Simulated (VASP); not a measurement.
# LaAs (Pm-3m) in VASP: further runs, part 2 of 3

VASP 6.6.1. The steps go on from the part before.

### Step 5. Single point, PBE

This run uses another cell than the first one, of 24.22 Å³/atom.

File INCAR:

```
SYSTEM = LaAs
PREC = Accurate ; ENCUT = 500
EDIFF = 1E-6 ; ISMEAR = 0
SIGMA = 0.05 ; LREAL = .FALSE.
LASPH = .TRUE. ; NELM = 200
ALGO = Normal ; ISIF = 2
LWAVE = .FALSE. ; LCHARG = .FALSE.
GGA = PE ; NBANDS = 15
GGA_COMPAT = .FALSE. ; LMAXMIX = 6
```

File KPOINTS:

```
Automatic mesh
0
G
  6 6 6
  0 0 0
```

File POSCAR:

```
LaAs
1.0
    3.6452995330      0.0000000000      0.0000000000
    0.0000000000      3.6452995330      0.0000000000
    0.0000000000      0.0000000000      3.6452995330
La As
1 1
Direct
    0.0000000000      0.0000000000      0.0000000000
    0.5000000000      0.5000000000      0.5000000000
```

Potentials or basis: VASP PAW PBE potentials, release 64 (La, As).

Command:

```sh
$ cat potpaw_PBE.64/La/POTCAR potpaw_PBE.64/As/POTCAR > POTCAR
$ mpirun -np 1 vasp_std > vasp.out
```

OUTCAR:

```text
SYSTEM = LaAs
   PREC = Accurate
   ENCUT = 500
   EDIFF = 1E-6
   ISMEAR = 0
   LREAL = .FALSE.
   LASPH = .TRUE.
   NELM = 200
   ISIF = 2
   GGA = PE

 ion  position               nearest neighbor table
   1  0.000  0.000  0.000-   2 3.16   2 3.16   2 3.16   2 3.16   2 3.16   2 3.16   2 3.16   2 3.16

   2  0.500  0.500  0.500-   1 3.16   1 3.16   1 3.16   1 3.16   1 3.16   1 3.16   1 3.16   1 3.16

  LATTYP: Found a simple cubic cell.
 ALAT       =     3.6452995330

  Lattice vectors:

 A1 = (   3.6452995330,   0.0000000000,   0.0000000000)
 A2 = (   0.0000000000,   3.6452995330,   0.0000000000)
 A3 = (   0.0000000000,   0.0000000000,   3.6452995330)

Analysis of symmetry for initial positions (statically):
=====================================================================
 Subroutine PRICEL returns:
 Original cell was already a primitive cell.

 Routine SETGRP: Setting up the symmetry group for a
 simple cubic supercell.

 Subroutine GETGRP returns: Found 48 space group operations
 (whereof 48 operations were pure point group operations)
 out of a pool of 48 trial point group operations.

The static configuration has the point symmetry O_h .

Analysis of symmetry for dynamics (positions and initial velocities):
=====================================================================
 Subroutine PRICEL returns:
 Original cell was already a primitive cell.

 Routine SETGRP: Setting up the symmetry group for a
 simple cubic supercell.

 Subroutine GETGRP returns: Found 48 space group operations
 (whereof 48 operations were pure point group operations)
 out of a pool of 48 trial point group operations.

The dynamic configuration has the point symmetry O_h .

 Subroutine INISYM returns: Found 48 space group operations
 (whereof 48 operations are pure point group operations),
 and found     1 'primitive' translations

----------------------------------------------------------------------------------------

                                     Primitive cell

  volume of cell :      48.4395

  direct lattice vectors                    reciprocal lattice vectors
     3.645299533  0.000000000  0.000000000     0.274325879  0.000000000  0.000000000
     0.000000000  3.645299533  0.000000000     0.000000000  0.274325879  0.000000000
     0.000000000  0.000000000  3.645299533     0.000000000  0.000000000  0.274325879

  length of vectors
     3.645299533  3.645299533  3.645299533     0.274325879  0.274325879  0.274325879

  position of ions in fractional coordinates (direct lattice)
     0.000000000  0.000000000  0.000000000
     0.500000000  0.500000000  0.500000000

  ion indices of the primitive-cell ions
   primitive index   ion index
                 1           1
                 2           2

----------------------------------------------------------------------------------------

 KPOINTS: Automatic mesh

Automatic generation of k-mesh.
 Grid dimensions read from file:
 generate k-points for:    6    6    6

 Generating k-lattice:

  Cartesian coordinates                     Fractional coordinates (reciprocal lattice)
     0.045720980  0.000000000  0.000000000     0.166666667  0.000000000  0.000000000
     0.000000000  0.045720980  0.000000000     0.000000000  0.166666667  0.000000000
     0.000000000  0.000000000  0.045720980     0.000000000  0.000000000  0.166666667
[... 35 lines left out ...]
   number of dos      NEDOS =    301   number of ions     NIONS =      2
   total plane-waves  NPLWV =  21952
   dimension x,y,z NGX =    28 NGY =   28 NGZ =   28
   dimension x,y,z NGXF=    56 NGYF=   56 NGZF=   56
   ions per type =               1   1
   NGX,Y,Z   is equivalent  to a cutoff of  12.77, 12.77, 12.77 a.u.
   NGXF,Y,Z  is equivalent  to a cutoff of  25.54, 25.54, 25.54 a.u.
 SYSTEM =  LaAs
   PREC   = accura    normal or accurate (medium, high low for compatibility)
   ISTART =      0    job   : 0-new  1-cont  2-samecut
   ICHARG =      2    charge: 1-file 2-atom 10-const
   ISPIN  =      1    spin polarized calculation?
   LNONCOLLINEAR =      F non collinear calculations
   LSORBIT =      F    spin-orbit coupling
   LASPH  =      T    aspherical Exc in radial PAW
   ENCUT  =  500.0 eV  36.75 Ry    6.06 a.u.   6.65  6.65  6.65*2*pi/ulx,y,z
   NELM   =    200;   NELMIN=  2; NELMDL= -5     # of ELM steps
   EDIFF  = 0.1E-05   stopping-criterion for ELM
   LREAL  =      F    real-space projection
   EDIFFG = 0.1E-04   stopping-criterion for IOM
   NSW    =      0    number of steps for IOM
   IBRION =     -1    ionic relax: 0-MD 1-quasi-New 2-CG
   NFREE  =      0    steps in history (QN), initial steepest desc. (CG)
   ISIF   =      2    stress and relaxation
   ISYM   =      2    0-nonsym 1-usesym 2-fastsym
   POTIM  = 0.5000    time-step for ionic-motion
   TEBEG  =    0.0;   TEEND  =   0.0 temperature during run
   PSTRESS=    0.0 pullay stress
   NELECT =      16.0000    total number of electrons
   NUPDOWN=      -1.0000    fix difference up-down
   EMIN   =  10.00;   EMAX   =-10.00  energy-range for DOS
   EFERMI =   0.00;   METHOD = LEGACY
   ISMEAR =     0;   SIGMA  =   0.05  broadening in eV -4-tet -1-fermi 0-gaus
   EFERMI_NEDOS =   21; number of points for ismear=-14 and -15
   IALGO  =     38    algorithm
   IMIX   =      4    mixing-type and parameters
     AMIX     =   0.40;   BMIX     =  1.00
     AMIX_MAG =   1.60;   BMIX_MAG =  1.00
  volume/ion in A,a.u.               =      24.22       163.44
  Fermi-wavevector in a.u.,A,eV,Ry     =   1.131657  2.138522 17.424278  1.280648
  Thomas-Fermi vector in A             =   2.268357
   LORBIT       =      0    0 simple, 1 ext, 2 COOP (PROOUT), +10 PAW based schemes
   GGA     = PE    functional components
   LHFCALC =     F    Hartree Fock is set to
   AEXX    =    0.0000 exact exchange contribution
   IVDW    =     0    specifies the selected vdW correction
   LEPSILON=     F    determine dielectric tensor
   LRPA    =     F    only Hartree local field effects (RPA)
 non-spin polarized calculation
 Gauss-broadening in eV      SIGMA  =   0.05
  energy-cutoff  :      500.00
  volume of cell :       48.44
 maximum number of plane-waves:      1253
 NGX is ok and might be reduce to    28
   NGX = 13   NGY = 13   NGZ = 13

 number of electron      16.0000000 magnetization

 Free energy of the ion-electron system (eV)
  ---------------------------------------------------
  ext. energy  EPLUGINS =         0.00000000
  ---------------------------------------------------
  free energy    TOTEN  =       -11.90033756 eV

  energy without entropy =      -11.89748232  energy(sigma->0) =      -11.89890994

 E-fermi :   8.4603     XC(G=0): -10.5460

 val. band max:        8.4299641064   @ k =   0.5000   0.3333   0.0000
 cond. band min:       8.4603405536   @ k =   0.1667   0.0000   0.0000
 fundamental gap:      0.0303764471
 Fermi energy:         8.4602695485

 k-point     1 :       0.0000    0.0000    0.0000
  band No.  band energies     occupation
      1     -24.0772      2.00000
      2      -7.4334      2.00000
      3      -7.4334      2.00000
      4      -7.4334      2.00000
      5      -2.4071      2.00000
      6       7.5842      2.00000
      7       7.5842      2.00000
      8       8.7752      0.00000
      9       8.7752      0.00000
     10       8.7752      0.00000
     11      10.8232      0.00000
     12      10.8232      0.00000
     13      10.8232      0.00000
     14      11.1366      0.00000
[... 329 lines left out ...]
      2      -8.1093      2.00000
      3      -8.1093      2.00000
      4      -8.1093      2.00000
      5      -0.3749      2.00000
      6       4.3197      2.00000
      7       4.3197      2.00000
      8       4.3197      2.00000
      9      10.8621      0.00000
     10      10.8621      0.00000
     11      10.8621      0.00000
     12      11.1907      0.00000
     13      11.1907      0.00000
     14      11.1907      0.00000
     15      11.2833      0.00000

------------------------ aborting loop because EDIFF is reached ----------------------------------------

  FORCE on cell =-STRESS in cart. coord.  units (eV):
  Direction    XX          YY          ZZ          XY          YZ          ZX
  --------------------------------------------------------------------------------------
  -------------------------------------------------------------------------------------
  Total        1.9018482      1.9018482      1.9018482     -0.0000000      0.0000000      0.0000000
  in kB       62.9052325     62.9052325     62.9052325     -0.0000000      0.0000000      0.0000000
  external PRESSURE =      62.9052325 kB  Pullay stress =       0.0000000 kB

 VOLUME and BASIS-vectors are now :
 -----------------------------------------------------------------------------
  energy-cutoff  :      500.00
  volume of cell :       48.44
      direct lattice vectors                 reciprocal lattice vectors
     3.645299533  0.000000000  0.000000000     0.274325879  0.000000000  0.000000000
     0.000000000  3.645299533  0.000000000     0.000000000  0.274325879  0.000000000
     0.000000000  0.000000000  3.645299533     0.000000000  0.000000000  0.274325879

 POSITION                                       TOTAL-FORCE (eV/Angst)
 -----------------------------------------------------------------------------------
      0.00000      0.00000      0.00000         0.000000      0.000000      0.000000
      1.82265      1.82265      1.82265         0.000000      0.000000      0.000000
 -----------------------------------------------------------------------------------
    total drift:                                0.000000      0.000000      0.000000

  FREE ENERGIE OF THE ION-ELECTRON SYSTEM (eV)
  ---------------------------------------------------
  free  energy   TOTEN  =       -11.9003375600 eV

  energy  without entropy=      -11.8974823193  energy(sigma->0) =      -11.89890994
```

Run time: 14 s. Hardware: 1 thread of Intel Xeon (Emerald Rapids), shared host; peak memory 0.17 GiB.

What came out:

```yaml
Free_energy: -11.9003 eV
Pressure: 6.3 GPa
Band_gap_on_the_k_mesh: zero (bands 8 and 9 overlap by 0.53 eV)
```

Caveat: the cell stands under pressure; spin-orbit coupling is left out, which moves the levels of the heavy elements.

(Part 2 of 3 ends here.)

The gap in the log of VASP goes by the Fermi energy; the results here count the filled bands.